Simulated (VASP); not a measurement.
Method: PBEsol GGA, VASP's PBE PAW potentials (set 64) (plane waves; VASP 6.6.1).

The input files of a VASP run:

File POSCAR:
```
BiRh
1.0
  4.2226410000   0.0000000000   0.0000000000
 -2.1113210000   3.6569140000   0.0000000000
  0.0000000000   0.0000000000   5.8086510000
Bi Rh
2 2
Cart
 -0.0000024447   2.4379438856   1.4521627500
  2.1113224447   1.2189701144   4.3564882500
  0.0000000000   0.0000000000   2.9043255000
  0.0000000000   0.0000000000   0.0000000000
```

**KPOINTS**
```
Automatic mesh
0
Gamma
9 9 6
0 0 0
```

INCAR:
```
ALGO = Normal
EDIFF = 1E-6
ENCUT = 300
GGA = PS
ISIF = 2
ISMEAR = -1
LASPH = .True.
LCHARG = .False.
LMAXMIX = 4
LREAL = .False.
LWAVE = .False.
NELM = 100
PREC = Accurate
SIGMA = 0.136
SYSTEM = BiRh
```

POTCAR, in this order: Bi_d Rh_pv (PBE.64 set). Program: vasp_std.

Output

### OUTCAR
```
 ion  position               nearest neighbor table
   1  0.333  0.667  0.250-   3 2.84   4 2.84   3 2.84   4 2.84   3 2.84   4 2.84   2 3.79   2 3.79
                             2 3.79   2 3.79   2 3.79   2 3.79
   2  0.667  0.333  0.750-   3 2.84   4 2.84   3 2.84   4 2.84   3 2.84   4 2.84   1 3.79   1 3.79
                             1 3.79   1 3.79   1 3.79   1 3.79
   3  0.000  0.000  0.500-   1 2.84   2 2.84   1 2.84   2 2.84   2 2.84   1 2.84   4 2.90   4 2.90
  LATTYP: Found a hexagonal cell.
 ALAT       =     4.2226410000
 C/A-ratio  =     1.3755966941
 Subroutine PRICEL returns:
 Original cell was already a primitive cell.
 Subroutine GETGRP returns: Found 24 space group operations
The static configuration has the point symmetry D_3d.
 The point group associated with its full space group is D_6h.
The dynamic configuration has the point symmetry D_3d.
 Subroutine INISYM returns: Found 24 space group operations
 Subroutine IBZKPT returns following result:
 Found     48 irreducible k-points:

 Following reciprocal coordinates:
            Coordinates               Weight
  0.000000  0.000000  0.000000      1.000000
  0.111111  0.000000  0.000000      6.000000
  0.222222 -0.000000  0.000000      6.000000
  0.333333  0.000000  0.000000      6.000000
...
```

OSZICAR:
```
       N       E                     dE             d eps       ncg     rms          rms(c)
DAV:   1     0.599739085960E+03    0.59974E+03   -0.25645E+04  3864   0.148E+03
DAV:   2     0.245277721146E+02   -0.57521E+03   -0.56298E+03  3644   0.476E+02
DAV:   3    -0.238891384169E+02   -0.48417E+02   -0.46767E+02  3956   0.153E+02
DAV:   4    -0.257309699168E+02   -0.18418E+01   -0.18295E+01  3920   0.303E+01
DAV:   5    -0.258109436316E+02   -0.79974E-01   -0.79948E-01  4864   0.587E+00    0.749E+00
DAV:   6    -0.255147973753E+02    0.29615E+00   -0.67092E-01  3792   0.668E+00    0.342E+00
DAV:   7    -0.254490112645E+02    0.65786E-01   -0.27895E-01  4144   0.380E+00    0.213E+00
DAV:   8    -0.254183631846E+02    0.30648E-01   -0.14455E-01  3996   0.256E+00    0.321E-01
DAV:   9    -0.254172665058E+02    0.10967E-02   -0.10608E-02  4000   0.974E-01    0.664E-02
DAV:  10    -0.254172248106E+02    0.41695E-04   -0.35057E-04  4112   0.178E-01    0.300E-02
DAV:  11    -0.254172385522E+02   -0.13742E-04   -0.40171E-05  4408   0.409E-02    0.543E-03
DAV:  12    -0.254172387007E+02   -0.14846E-06   -0.60265E-06  3396   0.217E-02
   1 F= -.25417239E+02 E0= -.25332878E+02  d E =-.168722E+00
```

File OUTCAR:
```
------------------------ aborting loop because EDIFF is reached ----------------------------------------
  FORCE on cell =-STRESS in cart. coord.  units (eV):
  Direction    XX          YY          ZZ          XY          YZ          ZX
  --------------------------------------------------------------------------------------
  Total       -4.8763189     -4.8763179     -5.4468344      0.0000007      0.0000000      0.0000000
  in kB      -87.1020727    -87.1020548    -97.2927685      0.0000119      0.0000000      0.0000000
  external PRESSURE =     -90.4989653 kB  Pullay stress =       0.0000000 kB
  volume of cell :       89.70
      direct lattice vectors                 reciprocal lattice vectors
     4.222641000  0.000000000  0.000000000     0.236818617  0.136727339  0.000000000
    -2.111321000  3.656914000  0.000000000     0.000000000  0.273454612  0.000000000
     0.000000000  0.000000000  5.808651000     0.000000000  0.000000000  0.172157012
 POSITION                                       TOTAL-FORCE (eV/Angst)
 -----------------------------------------------------------------------------------
     -0.00000      2.43794      1.45216        -0.000000      0.000000      0.000000
      2.11132      1.21897      4.35649         0.000000     -0.000000      0.000000
      0.00000      0.00000      2.90433        -0.000000      0.000000      0.000000
      0.00000      0.00000      0.00000        -0.000000      0.000000      0.000000
 -----------------------------------------------------------------------------------
    total drift:                               -0.001189      0.000687      0.000024
  FREE ENERGIE OF THE ION-ELECTRON SYSTEM (eV)
  ---------------------------------------------------
  free  energy   TOTEN  =       -25.4172387007 eV

  energy  without entropy=      -25.2485163835  energy(sigma->0) =      -25.33287754
```
(Selected blocks of OUTCAR.)

**OUTCAR**
```
 val. band max:        8.5353243651   @ k =   0.0000   0.0000   0.3333

 cond. band min:       8.5509919525   @ k =   0.2222   0.1111   0.1667


 Fermi energy:         8.5354099659

 k-point     1 :       0.0000    0.0000    0.0000
  band No.  band energies     occupation
      1     -37.3407      2.00000
      2     -37.1633      2.00000
      3     -37.1633      2.00000
      4     -37.1581      2.00000
      5     -37.1449      2.00000
      6     -37.1449      2.00000
      7     -14.1062      2.00000
      8     -14.1062      2.00000
      9     -14.0674      2.00000
     10     -14.0591      2.00000
     11     -14.0464      2.00000
     12     -14.0464      2.00000
     13     -14.0355      2.00000
     14     -14.0355      2.00000
     15     -14.0302      2.00000
     16     -14.0302      2.00000
     17      -4.0297      2.00000
     18      -1.5646      2.00000
     19       3.2875      2.00000
     20       4.6158      2.00000
     21       4.6158      2.00000
     22       5.2179      2.00000
     23       6.2041      2.00000
     24       6.2041      2.00000
     25       6.8000      1.99999
     26       6.8000      1.99999
     27       7.7232      1.99492
     28       7.7232      1.99492
     29       9.7430      0.00028
     30       9.7430      0.00028
     31       9.7855      0.00020
     32      11.5990      0.00000
     33      11.8304      0.00000
     34      12.6537      0.00000
     35      12.6537      0.00000
     36      12.7061      0.00000

 k-point     2 :       0.1111    0.0000    0.0000
  band No.  band energies     occupation
      1     -37.3406      2.00000
      2     -37.1636      2.00000
      3     -37.1633      2.00000
      4     -37.1581      2.00000
      5     -37.1452      2.00000
      6     -37.1450      2.00000
      7     -14.1054      2.00000
      8     -14.1027      2.00000
      9     -14.0686      2.00000
     10     -14.0596      2.00000
     11     -14.0435      2.00000
     12     -14.0421      2.00000
...
```

At this cut-off the stress carries a Pulay error, which pulls relaxed volumes low. Unless said otherwise, spin-orbit coupling is left out, though it shifts the bands of the heavy elements here.

The structure comes from a computed database's BiRh entry (P6_3/mmc); how it stands against other phases isn't given here. The cell was scaled from that entry's and not relaxed at this level, so the large stress belongs to this chosen volume, not to the equilibrium crystal. The run is one of a series of settings (GGA = PS, POTCAR Bi_d Rh_pv (PBE.64 set) against the base run), some of them coarse on purpose.
